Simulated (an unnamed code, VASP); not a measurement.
# Cross-check of Ge3Cl2 (armchair Ge ribbon N=3 Cl edges) between VASP and the unnamed code

Wanted: the spread between two codes on one cell, functional and k mesh. Of the first pair: The structure shown is the start of the unnamed-code relaxation below; VASP solves that cell, so the two are compared at the walk's first step.

Main program and level: unnamed code; plane waves, with VASP 6.6.1 beside it; PBE.

## Step 1: The structure

The cell holds 10 atoms: 6 Ge and 4 Cl. Cell: a = 14.933 Å, b = 7.670 Å, c = 7.080 Å, α = 90.0°, β = 90.0°, γ = 90.0°. Vacuum lies along a and b. The structure's axis is c.

## Step 2: unnamed code: relaxation, PBE

The unnamed code runs on its default PAW (the set named soft_2) files.

The two programs are compared at the cell with which this relaxation starts, whose forces are those of its first step.

Contents of input.yaml:

```yaml
crystal:
  lattice:
    - [14.933, 0.0, 0.0]
    - [0.0, 7.67, 0.0]
    - [0.0, 0.0, 7.08]
  atoms:
    - { symbol: Ge, position: [0.363127061, 0.543676662, 0.0] }
    - { symbol: Ge, position: [0.636859057, 0.543676662, 0.0] }
    - { symbol: Ge, position: [0.363127061, 0.456323338, 0.333333333] }
    - { symbol: Ge, position: [0.636859057, 0.456323338, 0.333333333] }
    - { symbol: Cl, position: [0.234380232, 0.456323338, 0.490112994] }
    - { symbol: Cl, position: [0.765605886, 0.456323338, 0.490112994] }
    - { symbol: Ge, position: [0.499993059, 0.543676662, 0.5] }
    - { symbol: Ge, position: [0.499993059, 0.456323338, 0.833333333] }
    - { symbol: Cl, position: [0.234380232, 0.543676662, 0.843220339] }
    - { symbol: Cl, position: [0.765605886, 0.543676662, 0.843220339] }
kpoints:
  mp_grid: { grid: [1, 1, 12] }
scf:
  occupations: { method: fermi_dirac, width: 0.05 }
hamiltonian:
  xc: pbe
relax:
  cell: { fix: [a, b, alpha, beta, gamma] }
  max_steps: 60
```

Launch:

```
$ dft run input.yaml --threads 8 --pin off --max-ram 16384MiB --backend cpu --events-out ev --progress --plain --runs-dir out
```

Numbers of over 12 decimals in the logs are rounded to 6 here.

What it wrote:

```text
Engine: dft, x86_64-unknown-linux-gnu
Pseudopotentials: kind: paw
Pseudopotential: Ge, paw, valence charge 14, recommended cutoff 420 eV (normal), Ge.paw
Pseudopotential: Cl, paw, valence charge 7, recommended cutoff 420 eV (normal), Cl.paw
Functional definition: PBE
  parameter kappa = 0.804
  parameter beta = 0.066725
  exchange = pbe_x(kappa = kappa, mu = beta*pi^2/3)
  correlation = pbe_c(beta = beta)
Crystal: 10 atoms, lattice volume = 810.916 Å³
Basis set: ecut = 420 eV, 15883 PW (Γ), exchange–correlation on 200×108×96 points (8 copies of the dense FFT grid, shifted against one another)
Bands: 68, of which v1, the nominal top of the filled ones, is band 56 counted from 1 (55 counted from 0)
Symmetry: 4 space group operations
Space group: P2/m (ITA 10), of the structure as read, at distance tolerance 9.3e-5 Å
k-points: 7 of 12
Non-local potential: Ge, projectors of the file, l = 0: 2, l = 1: 2, l = 2: 3, l = 3: 1
Non-local potential: Cl, projectors of the file, l = 0: 2, l = 1: 2, l = 2: 2
PAW form: soft (Blöchl's): semilocal exchange-correlation on the pseudo side does not see the compensation charge
PAW one-centre angular grid: Ge, 590 points (default); XC on 64 Gauss nodes
PAW one-centre angular grid: Cl, 110 points (default); XC on 64 Gauss nodes
Initial density: superposition of atomic densities (neutral atoms: chi_scale 0, normalization atom), corrected by the library's trained network
Initial wavefunctions: pseudopotential atomic-orbital guess
Functional: x = pbe(κ = 0.804, μ = 0.219515), c = pbe(β = 0.066725)
SCF iter   1: F=—  HF=-30087.118697 eV  |F-HF|=—  |Δ(HF+E_count)|=         —  Δρ=2.84e-3  dr2=8.26e-2  ethr=1.77e-3  ⟨swp⟩=7.0  Hψ=1910  notcnv=0  defer=8
preconditioner: auto → Resta (q_TF=auto, 1.962 Å⁻¹)  ε∞=2.4  [insulator: Δε(μ)=0.590 eV  Ē_g=7.196 eV  σ=0.050 eV  W_gap=0.99  n_scr=104 (ndim 8)  ℏωp=8.6 eV  f_vac=0.622  D(μ)=0.05/eV (n_scr^D=0)  ε∞_Penn≈2.4  vacuum switching on, ρ_ref=3.8e-3 e/Å³]
SCF iter   2: F=—  HF=-30087.100576 eV  |F-HF|=—  |Δ(HF+E_count)|=   1.81e-2  Δρ=1.27e-3  dr2=1.54e-2  ethr=7.38e-5  ⟨swp⟩=2.3  Hψ=805  notcnv=0  defer=34
SCF iter   3: F=—  HF=-30087.102023 eV  |F-HF|=—  |Δ(HF+E_count)|=   1.45e-3  Δρ=3.96e-4  dr2=1.52e-3  ethr=1.38e-5  ⟨swp⟩=2.0  Hψ=884  notcnv=0  defer=34
SCF iter   4: F=—  HF=-30087.101664 eV  |F-HF|=—  |Δ(HF+E_count)|=   3.60e-4  Δρ=1.48e-4  dr2=2.45e-4  ethr=1.36e-6  ⟨swp⟩=2.0  Hψ=834  notcnv=0  defer=34
SCF iter   5: F=—  HF=-30087.101835 eV  |F-HF|=—  |Δ(HF+E_count)|=   1.72e-4  Δρ=6.69e-5  dr2=1.16e-4  ethr=2.19e-7  ⟨swp⟩=3.0  Hψ=874  notcnv=0  defer=34
SCF iter   6: F=—  HF=-30087.101824 eV  |F-HF|=—  |Δ(HF+E_count)|=   1.10e-5  Δρ=2.54e-5  dr2=4.97e-6  ethr=1.03e-7  ⟨swp⟩=2.0  Hψ=548  notcnv=0  defer=34
SCF iter   7: F=—  HF=-30087.101564 eV  |F-HF|=—  |Δ(HF+E_count)|=   2.60e-4  Δρ=1.06e-5  dr2=1.95e-6  ethr=4.44e-9  ⟨swp⟩=2.0  Hψ=838  notcnv=0  defer=34
SCF iter   8: F=-30087.101564 eV  HF=-30087.101564 eV  |F-HF|=2.49e-8  |Δ(HF+E_count)|=   4.44e-7  Δρ=3.46e-6  dr2=9.32e-8  ethr=8.93e-11  ⟨swp⟩=3.0  Hψ=1933  notcnv=0
SCF 1 converged in 8 iterations: F = -30087.101564 eV  dr2 = 9.32e-8
  greatest PAW one-centre occupation: 0.998 electrons in one spin orbital (limit 2), on the Ge atom at site 2 (counted from 0), in its partial waves of l = 2
relax step   1: F+E_penalty+E_count = -30087.10156384 eV  Δ(F+E_penalty+E_count) = +0.000e0 eV  max|allowed force component| = 2.330e0 eV/Å  Δτ_max = 0.0000 Å  P = +0.379 GPa  Ω = 810.916 Å³  fix = [a, b, alpha, beta, gamma]  reactions: a -1.400, b +0.652 GPa; alpha -0.681 GPa/rad  (8 SCF iters, dr2 threshold 1.00e-7 eV, accepted)
[...]
relax step  10: F+E_penalty+E_count = -30089.06250424 eV  Δ(F+E_penalty+E_count) = -8.441e-4 eV  max|allowed force component| = 2.694e-3 eV/Å  Δτ_max = 0.0344 Å  P = +0.066 GPa  Ω = 846.407 Å³  energy of the carried Pulay correction = -1.139e-3 eV  fix = [a, b, alpha, beta, gamma]  reactions: a +0.001, b +0.195 GPa; alpha -0.001 GPa/rad  (10 SCF iters, accepted)
[...]
relax step  11: F+E_penalty+E_count = -30089.06271082 eV  Δ(F+E_penalty+E_count) = -2.066e-4 eV  max|allowed force component| = 4.739e-3 eV/Å  Δτ_max = 0.0335 Å  P = +0.062 GPa  Ω = 847.696 Å³  energy of the carried Pulay correction = -1.179e-3 eV  fix = [a, b, alpha, beta, gamma]  reactions: a -0.005, b +0.195 GPa; alpha -0.002 GPa/rad  (9 SCF iters, accepted)
[...]
relax step  12: F+E_penalty+E_count = -30089.06427692 eV  Δ(F+E_penalty+E_count) = -1.566e-3 eV  max|allowed force component| = 4.901e-3 eV/Å  Δτ_max = 0.0000 Å  P = +0.064 GPa  Ω = 847.696 Å³  fix = [a, b, alpha, beta, gamma]  reactions: a -0.004, b +0.196 GPa; alpha -0.002 GPa/rad  stress off target by 1.21e-3 GPa on what of the cell is left free  SCF on the basis re-selected at this cell (its energy is not comparable with the rows above)  (9 SCF iters)
basis re-selected at this cell: Δ(F+E_penalty+E_count) = -1.566e-3 eV, ΔP = +0.002 GPa vs the last step (what re-selecting the basis moved, of the pressure what is left beyond the Pulay correction that the steps carried, after the strain that the cell walked since its last selection, with what the two solves' SCF thresholds leave and, on support functions, any second-order correction that the steps lacked; it is no measure of the basis error at this ecutwfc). The dense FFT grid was sized anew with the basis: this SCF ran on 100×54×50 points, the steps before it on 100×54×48, so part of this shift can come from that change (see relax.cell in the input reference). [rest of the remark cut]
SCF converged after 9 iterations
Free energy (F): -30089.064277 eV
Harris-Foulkes:  -30089.064277 eV  (|F-HF|=0.00e0)
Internal energy: -30089.063092 eV  (E = F + TS)
E sigma→0 (E₀):  -30089.063684 eV
Entropy (-TS):   -0.001185 eV (-0.119 meV/atom)
Fermi energy:    -2.221719 eV
--- Per-component energies (eV) ---
  E_band       = -2017.791755
  E_kinetic    = 1298.895847
  E_local      = -36733.377085  (includes V_loc(G=0)·N_el)
  E_nonlocal   = 2615.135535
  E_hartree    = 16754.124364
  E_xc         = -873.473157
  E_vxc        = -863.328569  (∫ρ·V_xc dr)
  E_paw        = -14744.515010  (= ΣΔE_a)
  E_vpaw       = -1843.367500  (= ΣTr[D̂ρ^β])
  E_aug_tail   = 0.002219  (compensation charges beyond the density's cutoff)
  E_ewald      = 1594.144194
  E_smearing   = -0.001185  (= −TS)
  E_closure    = 0.000000  (closes the sum)
  Σ components = -30089.064277   (vs F -30089.064277, Δ=0.00e0)
--- Forces (eV/Å), atoms counted from 1 ---
  atom   1  Ge    -0.00467112    -0.00099340     0.00166563
  atom   2  Ge     0.00467112    -0.00099340     0.00166563
  atom   3  Ge    -0.00467112     0.00099340    -0.00166563
  atom   4  Ge     0.00467112     0.00099340    -0.00166563
  atom   5  Cl     0.00490091     0.00017919    -0.00071032
  atom   6  Cl    -0.00490091     0.00017919    -0.00071032
  atom   7  Ge    -0.00000000     0.00423775    -0.00003835
  atom   8  Ge     0.00000000    -0.00423775     0.00003835
  atom   9  Cl     0.00490091    -0.00017919     0.00071032
  atom  10  Cl    -0.00490091    -0.00017919     0.00071032
  max |Σ_I F_I| component: 1.08e-19 eV/Å
--- Stress (GPa, compression-positive) ---
       -0.004299      -0.000000      -0.000000
       -0.000000       0.195946       0.002406
       -0.000000       0.002406       0.001206
  P = ⅓ Tr σ = 0.0643 GPa (0.643 kbar)
--- Relaxed structure (11 steps of the walk, 9 accepted, 1 SCFs on fresh bases) ---
  F+E_penalty+E_count = -30089.06427692 eV   max|allowed force component| = 4.901e-3 eV/Å   (the final SCF, on the basis selected at the relaxed cell)
  cell:  # Å, volume = 847.6956 Å³
    - [14.933, 0, 0]
    - [0, 7.67, 0]
    - [0, 0, 7.401121]
  atoms:
    - { symbol: Ge, position: [0.378293, 0.567873, 0.015185] }
    - { symbol: Ge, position: [0.621693, 0.567873, 0.015185] }
    - { symbol: Ge, position: [0.378293, 0.432127, 0.318148] }
    - { symbol: Ge, position: [0.621693, 0.432127, 0.318148] }
    - { symbol: Cl, position: [0.243920, 0.454361, 0.430676] }
    - { symbol: Cl, position: [0.756066, 0.454361, 0.430676] }
    - { symbol: Ge, position: [0.499993, 0.553069, 0.506769] }
    - { symbol: Ge, position: [0.499993, 0.446931, 0.826564] }
    - { symbol: Cl, position: [0.243920, 0.545639, 0.902657] }
    - { symbol: Cl, position: [0.756066, 0.545639, 0.902657] }
```

The job ended after 15 s (8 threads of AMD EPYC 9R45 (Zen 5), shared host; peak memory 2.3 GiB).

In the SCF lines HF is the Harris–Foulkes energy and dr2 the Hartree energy of the density residual, in eV; the loop may stop once dr2 is under the threshold and the program's other checks hold. Hψ counts applications of the Hamiltonian.

## Step 3: VASP: single point, PBE, start cell, pair 1

The same cell, functional, mesh and smearing now go to VASP, with its own data sets.

Lines of VASP's logs that name or quote its potential files are left out.

Contents of INCAR:

```
SYSTEM = Ge3Cl2
PREC = Accurate
ENCUT = 410
EDIFF = 1E-06
NELM = 120
ISMEAR = -1
SIGMA = 0.05
LREAL = .FALSE.
ALGO = Normal
GGA = PE
NBANDS = 69
LORBIT = 11
LWAVE = .FALSE.
LCHARG = .FALSE.
ISIF = 2
LASPH = .TRUE.
GGA_COMPAT = .FALSE.
EFERMI = MIDGAP
KPAR = 2
```

Contents of POSCAR:

```
Ge3Cl2
1.0
   14.9330000000      0.0000000000      0.0000000000
    0.0000000000      7.6700000000      0.0000000000
    0.0000000000      0.0000000000      7.0800000000
Ge Cl
6 4
Direct
    0.3631270341      0.5436766623      0.0000000000
    0.6368590370      0.5436766623      0.0000000000
    0.3631270341      0.4563233377      0.3333333333
    0.6368590370      0.4563233377      0.3333333333
    0.4999930356      0.5436766623      0.5000000000
    0.4999930356      0.4563233377      0.8333333333
    0.2343802317      0.4563233377      0.4901129944
    0.7656059064      0.4563233377      0.4901129944
    0.2343802317      0.5436766623      0.8432203390
    0.7656059064      0.5436766623      0.8432203390
```

Contents of KPOINTS:

```
Automatic mesh
0
Gamma
1 1 12
0 0 0
```

PAW data sets: Ge_d and Cl (PBE family, release 64).

Launch:

```
$ mpirun -np 2 vasp_std
```

What it wrote:

```text
[banner, memory and clock lines left out]
running    2 mpi-ranks, on    1 nodes
 distrk:  each k-point on    1 cores,    2 groups
 distr:  one band on    1 cores,    1 groups

 POSCAR found type information on POSCAR GeCl
 POSCAR found :  2 types and      10 ions
 LDA part: xc-table for (Slater+PW92), standard interpolation
 POSCAR, INCAR and KPOINTS ok, starting setup
 FFT: planning ... GRIDC
 FFT: planning ... GRID_SOFT
 FFT: planning ... GRID
 WAVECAR not read
 entering main loop
       N       E                     dE             d eps       ncg     rms          rms(c)
DAV:   1     0.107008873022E+04    0.10701E+04   -0.46016E+04  1131   0.178E+03
DAV:   2     0.170217147696E+03   -0.89987E+03   -0.87072E+03  1230   0.434E+02
DAV:   3    -0.181202255738E+02   -0.18834E+03   -0.18372E+03  1330   0.183E+02
DAV:   4    -0.339745126006E+02   -0.15854E+02   -0.15350E+02  1132   0.578E+01
DAV:   5    -0.346389890111E+02   -0.66448E+00   -0.66173E+00  1404   0.123E+01    0.135E+01
DAV:   6    -0.337743615969E+02    0.86463E+00   -0.11021E+00  1298   0.182E+01    0.875E+00
DAV:   7    -0.336469740124E+02    0.12739E+00   -0.10466E+00  1311   0.540E+00    0.138E+00
DAV:   8    -0.336365691315E+02    0.10405E-01   -0.16417E-01  1271   0.410E+00    0.741E-01
DAV:   9    -0.336365400357E+02    0.29096E-04   -0.33297E-02  1047   0.130E+00    0.243E-01
DAV:  10    -0.336373045846E+02   -0.76455E-03   -0.40578E-03  1391   0.478E-01    0.122E-01
DAV:  11    -0.336376015009E+02   -0.29692E-03   -0.85150E-04  1011   0.218E-01    0.470E-02
DAV:  12    -0.336373093454E+02    0.29216E-03   -0.54040E-04  1279   0.127E-01    0.326E-02
DAV:  13    -0.336377895115E+02   -0.48017E-03   -0.22520E-04  1123   0.544E-02    0.178E-02
DAV:  14    -0.336381915366E+02   -0.40203E-03   -0.63540E-05   974   0.371E-02    0.114E-02
DAV:  15    -0.336383488134E+02   -0.15728E-03   -0.21825E-05  1047   0.200E-02    0.567E-03
DAV:  16    -0.336384709041E+02   -0.12209E-03   -0.21733E-05   877   0.130E-02    0.507E-03
DAV:  17    -0.336384960665E+02   -0.25162E-04   -0.27730E-06   868   0.737E-03    0.283E-03
DAV:  18    -0.336385307593E+02   -0.34693E-04   -0.48366E-06   814   0.476E-03    0.103E-03
DAV:  19    -0.336385410823E+02   -0.10323E-04   -0.14074E-06   823   0.353E-03    0.146E-03
DAV:  20    -0.336385438544E+02   -0.27721E-05   -0.20710E-07   646   0.175E-03    0.413E-04
DAV:  21    -0.336385449459E+02   -0.10915E-05   -0.14780E-07   675   0.121E-03    0.202E-04
DAV:  22    -0.336385450987E+02   -0.15275E-06   -0.37890E-08   623   0.822E-04
   1 F= -.33638545E+02 E0= -.33637550E+02  d E =-.198931E-02
```

[end of part 1 of 2]

[Lines on the potential files, build, host, timing and source positions are cut from VASP's logs without a mark.]

[Logs are printed without paths, hosts, clocks, repeated set-up lines and the standing remarks that a program may print on its own settings, such as how far it seeks lower states.]

[Hosts, paths, dates, database ids (printed as entryN), source tags and the programs' standing remarks are cut or masked in the printed files.]

[VASP runs that did not converge can be left out without a line of their own.]
